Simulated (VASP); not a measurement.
# KAuSe2O8 in VASP: further runs

The runs below take KAuSe2O8 through single point, with PBE.

Program: VASP 6.6.1. These are calculated values, not measurements. Logs are shortened: lines on timing, memory, paths and dates and some standing lists are left out, and cuts for length are marked.

**1. Starting point**

The cell holds a slab with vacuum, 12 atoms: a = 5.002 Å, b = 5.754 Å, c = 17.337 Å, α = 90.00°, β = 90.00°, γ = 114.72°.

The cell was built by a generator and needn't be a form met in nature.

**2. Single point, PBE**

Contents of INCAR:

```
SYSTEM = KAuSe2O8
PREC = Accurate ; ENCUT = 520
EDIFF = 1E-6 ; ISMEAR = 0
SIGMA = 0.1 ; LREAL = .False.
LASPH = .True. ; NELM = 100
ALGO = Normal ; ISIF = 2
LWAVE = .False. ; LCHARG = .False.
GGA = PE ; NBANDS = 52
```

Contents of KPOINTS:

```
regular mesh
0
Gamma
  3 3 1
  0 0 0
```

Contents of POSCAR:

```
KAuSe2O8
1.0
    5.0019020000      0.0000000000      0.0000000000
   -2.4063210000      5.2264440000      0.0000000000
    0.0000000000      0.0000000000     17.3371750000
K O Au Se
1 8 1 2
Direct
    0.5059279722      0.4549584765      0.0419898859
    0.8582602572      0.1928062369      0.2485929224
    0.4779921724      0.3834563233      0.1939895052
    0.4688197538      0.9014651262      0.1214505823
    0.3367048487      0.7089784182      0.3120605289
    0.8842076378      0.6985347973      0.3059156985
    0.9775004727      0.8769214785      0.1347832620
    0.9729008619      0.3577156858      0.0844499176
    0.4168880330      0.2628136836      0.3508804635
    0.1812484541      0.7923668559      0.2189520496
    0.8175902668      0.0933301878      0.1611858910
    0.5275108834      0.4876958406      0.2875080283
```

Potentials or basis: VASP PAW PBE potentials, release 64 (K_sv, O, Au, Se).

Launch:

```console
$ cat potpaw_PBE.64/K_sv/POTCAR potpaw_PBE.64/O/POTCAR potpaw_PBE.64/Au/POTCAR potpaw_PBE.64/Se/POTCAR > POTCAR
$ mpirun -np 1 vasp_std > vasp.out
```

OUTCAR:

```text
SYSTEM = KAuSe2O8
   PREC = Accurate
   ENCUT = 520
   EDIFF = 1E-6
   ISMEAR = 0
   LREAL = .False.
   LASPH = .True.
   NELM = 100
   ISIF = 2
   GGA = PE

 ion  position               nearest neighbor table
   1  0.506  0.455  0.042-   8 2.59   3 2.66   8 2.72
   2  0.858  0.193  0.249-  11 1.60
   3  0.478  0.383  0.194-  12 1.71   1 2.66
   4  0.469  0.901  0.121-  11 1.77  10 2.14
   5  0.337  0.709  0.312-  12 1.93  10 1.94
   6  0.884  0.699  0.306-  12 1.72  10 2.03
   7  0.978  0.877  0.135-  11 1.80  10 1.95
   8  0.973  0.358  0.084-  11 1.92   1 2.59   1 2.72
   9  0.417  0.263  0.351-  12 1.61
  10  0.181  0.792  0.219-   5 1.94   7 1.95   6 2.03   4 2.14  11 3.09  11 3.15  12 3.17
  11  0.818  0.093  0.161-   2 1.60   4 1.77   7 1.80   8 1.92  10 3.09  10 3.15
  12  0.528  0.488  0.288-   9 1.61   3 1.71   6 1.72   5 1.93  10 3.17

  LATTYP: Found a simple monoclinic cell.
 ALAT       =     5.0019020000
 B/A-ratio  =     3.4661164893
 C/A-ratio  =     1.1503203882
 COS(beta)  =    -0.4182149614

  Lattice vectors:

 A1 = (   5.0019020000,   0.0000000000,   0.0000000000)
 A2 = (   0.0000000000,   0.0000000000, -17.3371750000)
 A3 = (  -2.4063210000,   5.2264440000,   0.0000000000)

Analysis of symmetry for initial positions (statically):
=====================================================================
 Subroutine PRICEL returns:
 Original cell was already a primitive cell.

 Routine SETGRP: Setting up the symmetry group for a
 simple monoclinic supercell.

 Subroutine GETGRP returns: Found  1 space group operations
 (whereof  1 operations were pure point group operations)
 out of a pool of  4 trial point group operations.

The static configuration has the point symmetry C_1 .

Analysis of symmetry for dynamics (positions and initial velocities):
=====================================================================
 Subroutine PRICEL returns:
 Original cell was already a primitive cell.

 Routine SETGRP: Setting up the symmetry group for a
 simple monoclinic supercell.

 Subroutine GETGRP returns: Found  1 space group operations
 (whereof  1 operations were pure point group operations)
 out of a pool of  4 trial point group operations.

The dynamic configuration has the point symmetry C_1 .

 Subroutine INISYM returns: Found  1 space group operations
 (whereof  1 operations are pure point group operations),
 and found     1 'primitive' translations

----------------------------------------------------------------------------------------

                                     Primitive cell

  volume of cell :     453.2312

  direct lattice vectors                    reciprocal lattice vectors
     5.001902000  0.000000000  0.000000000     0.199923949  0.092047518  0.000000000
    -2.406321000  5.226444000  0.000000000     0.000000000  0.191334682  0.000000000
     0.000000000  0.000000000 17.337175000     0.000000000  0.000000000  0.057679524

  length of vectors
     5.001902000  5.753789850 17.337175000     0.220096186  0.191334682  0.057679524

  position of ions in fractional coordinates (direct lattice)
     0.505927972  0.454958477  0.041989886
     0.858260257  0.192806237  0.248592922
     0.477992172  0.383456323  0.193989505
     0.468819754  0.901465126  0.121450582
     0.336704849  0.708978418  0.312060529
     0.884207638  0.698534797  0.305915699
     0.977500473  0.876921479  0.134783262
     0.972900862  0.357715686  0.084449918
     0.416888033  0.262813684  0.350880463
     0.181248454  0.792366856  0.218952050
     0.817590267  0.093330188  0.161185891
     0.527510883  0.487695841  0.287508028

  ion indices of the primitive-cell ions
   primitive index   ion index
                 1           1
                 2           2
                 3           3
                 4           4
                 5           5
                 6           6
                 7           7
                 8           8
                 9           9
                10          10
                11          11
                12          12

----------------------------------------------------------------------------------------

 KPOINTS: regular mesh

Automatic generation of k-mesh.
 Grid dimensions read from file:
 generate k-points for:    3    3    1

 Generating k-lattice:

  Cartesian coordinates                     Fractional coordinates (reciprocal lattice)
     0.066641316  0.030682506  0.000000000     0.333333333  0.000000000  0.000000000
     0.000000000  0.063778227  0.000000000     0.000000000  0.333333333  0.000000000
     0.000000000  0.000000000  0.057679524     0.000000000  0.000000000  1.000000000

  Length of vectors
     0.073365395  0.063778227  0.057679524

  Shift w.r.t. Gamma in fractional coordinates (k-lattice)
     0.000000000  0.000000000  0.000000000

 Subroutine IBZKPT returns following result:
 ===========================================

 Found      5 irreducible k-points:

 Following reciprocal coordinates:
            Coordinates               Weight
  0.000000  0.000000  0.000000      1.000000
  0.333333 -0.000000  0.000000      2.000000
  0.000000  0.333333  0.000000      2.000000
  0.333333  0.333333  0.000000      2.000000
 -0.333333  0.333333  0.000000      2.000000
   k-points           NKPTS =      5   k-points in BZ     NKDIM =      5   number of bands    NBANDS=     52
   number of dos      NEDOS =    301   number of ions     NIONS =     12
   total plane-waves  NPLWV = 268800
   dimension x,y,z NGX =    40 NGY =   48 NGZ =  140
   dimension x,y,z NGXF=    80 NGYF=   96 NGZF=  280
   ions per type =               1   8   1   2
   NGX,Y,Z   is equivalent  to a cutoff of  13.29, 13.87, 13.42 a.u.
   NGXF,Y,Z  is equivalent  to a cutoff of  26.59, 27.74, 26.85 a.u.
 SYSTEM =  KAuSe2O8
   PREC   = accura    normal or accurate (medium, high low for compatibility)
   ISTART =      0    job   : 0-new  1-cont  2-samecut
   ICHARG =      2    charge: 1-file 2-atom 10-const
   ISPIN  =      1    spin polarized calculation?
   LNONCOLLINEAR =      F non collinear calculations
   LSORBIT =      F    spin-orbit coupling
   LASPH  =      T    aspherical Exc in radial PAW
   ENCUT  =  520.0 eV  38.22 Ry    6.18 a.u.   9.30 10.70 32.24*2*pi/ulx,y,z
   NELM   =    100;   NELMIN=  2; NELMDL= -5     # of ELM steps
   EDIFF  = 0.1E-05   stopping-criterion for ELM
[... 8 lines left out ...]
   TEBEG  =    0.0;   TEEND  =   0.0 temperature during run
   PSTRESS=    0.0 pullay stress
   NELECT =      80.0000    total number of electrons
   NUPDOWN=      -1.0000    fix difference up-down
   EMIN   =  10.00;   EMAX   =-10.00  energy-range for DOS
   EFERMI =   0.00;   METHOD = LEGACY
   ISMEAR =     0;   SIGMA  =   0.10  broadening in eV -4-tet -1-fermi 0-gaus
   EFERMI_NEDOS =   21; number of points for ismear=-14 and -15
   IALGO  =     38    algorithm
   IMIX   =      4    mixing-type and parameters
     AMIX     =   0.40;   BMIX     =  1.00
     AMIX_MAG =   1.60;   BMIX_MAG =  1.00
  volume/ion in A,a.u.               =      37.77       254.88
  Fermi-wavevector in a.u.,A,eV,Ry     =   0.918329  1.735390 11.474172  0.843328
  Thomas-Fermi vector in A             =   2.043398
   LORBIT       =      0    0 simple, 1 ext, 2 COOP (PROOUT), +10 PAW based schemes
   GGA     = PE    functional components
   LHFCALC =     F    Hartree Fock is set to
   AEXX    =    0.0000 exact exchange contribution
   IVDW    =     0    specifies the selected vdW correction
   LEPSILON=     F    determine dielectric tensor
   LRPA    =     F    only Hartree local field effects (RPA)
 non-spin polarized calculation
 Gauss-broadening in eV      SIGMA  =   0.10
  energy-cutoff  :      520.00
  volume of cell :      453.23
 maximum number of plane-waves:     12221
 NGX is ok and might be reduce to    40
   NGX = 19   NGY = 21   NGZ = 65

 number of electron      80.0000004 magnetization

 Free energy of the ion-electron system (eV)
  ---------------------------------------------------
  ext. energy  EPLUGINS =         0.00000000
  ---------------------------------------------------
  free energy    TOTEN  =       -56.24402962 eV

  energy without entropy =      -56.24402962  energy(sigma->0) =      -56.24402962

 E-fermi :  -2.5419     XC(G=0):  -4.2109

 val. band max:       -3.0499259730   @ k =   0.0000   0.0000   0.0000
 cond. band min:      -1.8443842479   @ k =  -0.3333   0.3333   0.0000
 fundamental gap:      1.2055417250
 Fermi energy:        -2.5418850005

 k-point     1 :       0.0000    0.0000    0.0000
  band No.  band energies     occupation
      1     -31.6832      2.00000
      2     -24.5246      2.00000
      3     -23.8891      2.00000
      4     -22.2265      2.00000
      5     -21.5128      2.00000
      6     -21.3877      2.00000
[... 44 lines left out ...]
     51       3.8759      0.00000
     52       4.1662      0.00000

 k-point     2 :       0.3333   -0.0000    0.0000
  band No.  band energies     occupation
      1     -31.6816      2.00000
      2     -24.3948      2.00000
      3     -23.8658      2.00000
      4     -22.1458      2.00000
      5     -21.8232      2.00000
      6     -21.4746      2.00000
[... 44 lines left out ...]
     51       4.0389      0.00000
     52       4.2097      0.00000

 k-point     3 :       0.0000    0.3333    0.0000
  band No.  band energies     occupation
      1     -31.6829      2.00000
      2     -24.4627      2.00000
      3     -23.9455      2.00000
      4     -22.2171      2.00000
      5     -21.5152      2.00000
      6     -21.4139      2.00000
[... 44 lines left out ...]
     51       3.6356      0.00000
     52       3.8554      0.00000

 k-point     4 :       0.3333    0.3333    0.0000
  band No.  band energies     occupation
      1     -31.6814      2.00000
      2     -24.3652      2.00000
      3     -23.8829      2.00000
      4     -22.1621      2.00000
      5     -21.8355      2.00000
      6     -21.4759      2.00000
[... 44 lines left out ...]
     51       3.9843      0.00000
     52       4.2072      0.00000

 k-point     5 :      -0.3333    0.3333    0.0000
  band No.  band energies     occupation
      1     -31.6815      2.00000
      2     -24.3854      2.00000
      3     -23.8784      2.00000
      4     -22.1488      2.00000
      5     -21.8089      2.00000
      6     -21.4749      2.00000
[... 44 lines left out ...]
     51       3.9727      0.00000
     52       4.1325      0.00000

------------------------ aborting loop because EDIFF is reached ----------------------------------------

  FORCE on cell =-STRESS in cart. coord.  units (eV):
  Direction    XX          YY          ZZ          XY          YZ          ZX
  --------------------------------------------------------------------------------------
  -------------------------------------------------------------------------------------
  Total        9.6373090     -2.8166109     -5.6403335      1.2293230     -0.3227248      4.8249695
  in kB       34.0679933     -9.9567504    -19.9386411      4.3456703     -1.1408358     17.0563203
  external PRESSURE =       1.3908673 kB  Pullay stress =       0.0000000 kB

 VOLUME and BASIS-vectors are now :
 -----------------------------------------------------------------------------
  energy-cutoff  :      520.00
  volume of cell :      453.23
      direct lattice vectors                 reciprocal lattice vectors
     5.001902000  0.000000000  0.000000000     0.199923949  0.092047518  0.000000000
    -2.406321000  5.226444000  0.000000000     0.000000000  0.191334682  0.000000000
     0.000000000  0.000000000 17.337175000     0.000000000  0.000000000  0.057679524

 POSITION                                       TOTAL-FORCE (eV/Angst)
 -----------------------------------------------------------------------------------
      1.43583      2.37781      0.72799         0.138626      0.085812      0.372196
      3.82898      1.00769      4.30990         0.176003     -0.397663      0.752614
      1.46815      2.00411      3.36323        -0.342579      0.954201      1.409772
      0.17578      4.71146      2.10561         0.494100      0.407777      1.623615
     -0.02187      3.70544      5.41025         3.438626     -1.606734     -0.489752
      2.74182      3.65085      5.30371        -0.101939      0.538079     -0.416271
      2.77921      4.58318      2.33676        -1.781051      0.905337     -0.378840
      4.00558      1.86958      1.46412        -0.497404     -3.004593      2.456227
      1.45282      1.37358      6.08328         0.010791     -0.127527      0.420339
     -1.00010      4.14126      3.79601        -0.648074     -0.066580      0.110237
      3.86492      0.48779      2.79451         1.040040      2.332974     -5.267826
      1.46500      2.54891      4.98458        -1.927139     -0.021083     -0.592309
 -----------------------------------------------------------------------------------
    total drift:                               -0.000027     -0.000728     -0.000460

  FREE ENERGIE OF THE ION-ELECTRON SYSTEM (eV)
  ---------------------------------------------------
  free  energy   TOTEN  =       -56.2440296246 eV

  energy  without entropy=      -56.2440296246  energy(sigma->0) =      -56.24402962
```

It took 2.9 min on 1 thread of Intel Xeon 6975P-C (Granite Rapids), shared host; peak memory 0.64 GiB.

What came out:

| Quantity | Value |
| --- | --- |
| Free energy | -56.2440 eV |
| Largest force | 5.854 eV/Å |
| Band gap on the k mesh | 1.21 eV, indirect (least direct gap 1.44 eV) |

Forces on the atoms (eV/Å):
```
K    0.139  0.086  0.372
O    0.176 -0.398  0.753
O   -0.343  0.954  1.410
O    0.494  0.408  1.624
O    3.439 -1.607 -0.490
O   -0.102  0.538 -0.416
O   -1.781  0.905 -0.379
O   -0.497 -3.005  2.456
O    0.011 -0.128  0.420
Au  -0.648 -0.067  0.110
Se   1.040  2.333 -5.268
Se  -1.927 -0.021 -0.592
```

Levels at points of the mesh, in eV from the valence-band top:
| k point | band 36 | band 37 | band 38 | band 39 | band 40 | band 41 | band 42 | band 43 | band 44 | band 45 |
| --- | --- | --- | --- | --- | --- | --- | --- | --- | --- | --- |
| (0.00, 0.00, 0.00) | -0.91 | -0.77 | -0.73 | -0.70 | 0.00 | 1.44 | 1.64 | 2.43 | 3.80 | 4.48 |

Caveat: the k mesh is coarse (spacing up to 0.46 Å⁻¹), so the values aren't converged; spin-orbit coupling is left out, which moves the levels of the heavy elements.

**3. Single point, PBE**

Contents of INCAR:

```
SYSTEM = KAuSe2O8
PREC = Accurate
ENCUT = 520
EDIFF = 1E-7
ISMEAR = 0
SIGMA = 0.1
LREAL = .False.
LASPH = .True.
NELM = 100
ALGO = Normal
ISIF = 2
LWAVE = .False.
LCHARG = .False.
GGA = PE
NBANDS = 52
```

Contents of KPOINTS:

```
Automatic mesh
0
Gamma
  3 3 1
  0 0 0
```

Contents of POSCAR:

```
KAuSe2O8
1.0
    5.0019020000      0.0000000000      0.0000000000
   -2.4063210000      5.2264440000      0.0000000000
    0.0000000000      0.0000000000     17.3371750000
K O Au Se
1 8 1 2
Direct
    0.4937798578      0.4426539345      0.0509515535
    0.8435330416      0.1788458845      0.2466148608
    0.4830555068      0.4077345897      0.2024098505
    0.4793845525      0.9297149266      0.1203052400
    0.3785909760      0.6803352337      0.3100619911
    0.8915808131      0.7123703995      0.3057209147
    0.9536080562      0.8917837826      0.1216652655
    0.9479959227      0.3342337543      0.0958268576
    0.4139374317      0.2370072271      0.3525868545
    0.1817528772      0.7927724855      0.2179296800
    0.8195662208      0.1146808423      0.1531574204
    0.5306123693      0.4735860558      0.2930278433
```

Potentials or basis: VASP PAW PBE potentials, release 64 (K_sv, O, Au, Se).

Launch:

```console
$ cat potpaw_PBE.64/K_sv/POTCAR potpaw_PBE.64/O/POTCAR potpaw_PBE.64/Au/POTCAR potpaw_PBE.64/Se/POTCAR > POTCAR
$ mpirun -np 1 vasp_std > vasp.out
```

It took 2.9 min on 1 thread of Intel Xeon 6975P-C (Granite Rapids), shared host; peak memory 0.67 GiB.

Results (log left out):

```yaml
Free_energy: -56.7062 eV
Largest_force: 7.546 eV/Å
Band_gap_on_the_k_mesh: 0.73 eV, indirect (least direct gap 0.95 eV)
```

Forces on the atoms (eV/Å):
```
K    0.017  0.221  0.340
O    0.367 -0.421 -1.109
O   -0.126 -0.546 -2.164
O   -1.889 -0.956  0.626
O   -1.966  1.054 -0.059
O    0.531 -0.205 -0.217
O    1.097  0.004  1.713
O    0.443  5.689 -4.938
O    0.165 -0.092  0.655
Au  -0.270 -0.030 -0.504
Se   0.923 -5.163  5.349
Se   0.710  0.446  0.307
```

Levels at points of the mesh, in eV from the valence-band top:
```csv
k point,band 36,band 37,band 38,band 39,band 40,band 41,band 42,band 43,band 44,band 45
"(0.00, 0.00, 0.00)",-0.93,-0.68,-0.63,-0.51,0.00,1.34,2.65,3.66,4.04,5.22
```

Caveat: the k mesh is coarse (spacing up to 0.46 Å⁻¹), so the values aren't converged; spin-orbit coupling is left out, which moves the levels of the heavy elements. Expect the measured gap to be larger: semilocal functionals such as PBE lack the derivative discontinuity.

**4. Single point, PBE**

Contents of INCAR:

```
SYSTEM = KAuSe2O8
ALGO     = Normal         ! electronic algorithm
EDIFF    = 1E-7           ! SCF threshold, eV
ENCUT    = 520            ! plane-wave cutoff, eV
GGA      = PE             ! functional
ISIF     = 2              ! what is computed and relaxed
ISMEAR   = 0              ! smearing method
LASPH    = .True.         ! aspherical terms in the spheres
LCHARG   = .False.        ! write CHGCAR
LREAL    = .False.        ! projectors in reciprocal space
LWAVE    = .False.        ! write WAVECAR
NBANDS   = 52             ! bands
NELM     = 100            ! most SCF steps
PREC     = Accurate       ! precision mode
SIGMA    = 0.1            ! smearing width, eV
```

Contents of KPOINTS:

```
k-points
0
Gamma
  3 3 1
  0 0 0
```

Contents of POSCAR:

```
KAuSe2O8
1.0
    5.0019020000      0.0000000000      0.0000000000
   -2.4063210000      5.2264440000      0.0000000000
    0.0000000000      0.0000000000     17.3371750000
K O Au Se
1 8 1 2
Direct
    0.4843228346      0.4343436953      0.0613022018
    0.8383681188      0.1510738468      0.2420896715
    0.4804782771      0.4194046660      0.1999273238
    0.4416460746      0.9413396566      0.1283074088
    0.3761607753      0.6861284652      0.3075987870
    0.9022592148      0.7101721553      0.3031604630
    0.9654193780      0.9099563680      0.1277818330
    0.9669938515      0.3990242697      0.0825466663
    0.4248276476      0.2240213422      0.3583213528
    0.1803808669      0.7929110118      0.2165074760
    0.8190895997      0.1170491830      0.1485412704
    0.5382881355      0.4609885804      0.2971724632
```

Launch:

```console
$ cat potpaw_PBE.64/K_sv/POTCAR potpaw_PBE.64/O/POTCAR potpaw_PBE.64/Au/POTCAR potpaw_PBE.64/Se/POTCAR > POTCAR
$ mpirun -np 1 vasp_std > vasp.out
```

It took 3 min on 1 thread of Intel Xeon 6975P-C (Granite Rapids), shared host; peak memory 0.66 GiB.

It converged, with:

| Quantity | Value |
| --- | --- |
| Free energy | -56.3192 eV |
| Largest force | 3.918 eV/Å |
| Band gap on the k mesh | 0.72 eV, indirect (least direct gap 1.02 eV) |

Forces on the atoms (eV/Å):
```
K   -0.063  0.353 -0.584
O    0.085  0.661 -0.150
O    0.487 -0.567  1.606
O    2.021  0.637 -1.664
O    0.071 -0.415  0.316
O   -0.506 -0.943  0.781
O    0.533 -0.876 -0.676
O   -0.149 -3.383  1.972
O    0.056  0.683 -0.102
Au  -0.582 -0.492  1.318
Se  -0.875  2.569  0.075
Se  -1.078  1.773 -2.892
```

Levels at points of the mesh, in eV from the valence-band top:
| k point | band 36 | band 37 | band 38 | band 39 | band 40 | band 41 | band 42 | band 43 | band 44 | band 45 |
| --- | --- | --- | --- | --- | --- | --- | --- | --- | --- | --- |
| (0.00, 0.00, 0.00) | -1.09 | -0.88 | -0.80 | -0.53 | 0.00 | 1.34 | 1.73 | 2.52 | 4.29 | 4.84 |

Caveat: the k mesh is coarse (spacing up to 0.46 Å⁻¹), so the values aren't converged; spin-orbit coupling is left out, which moves the levels of the heavy elements.
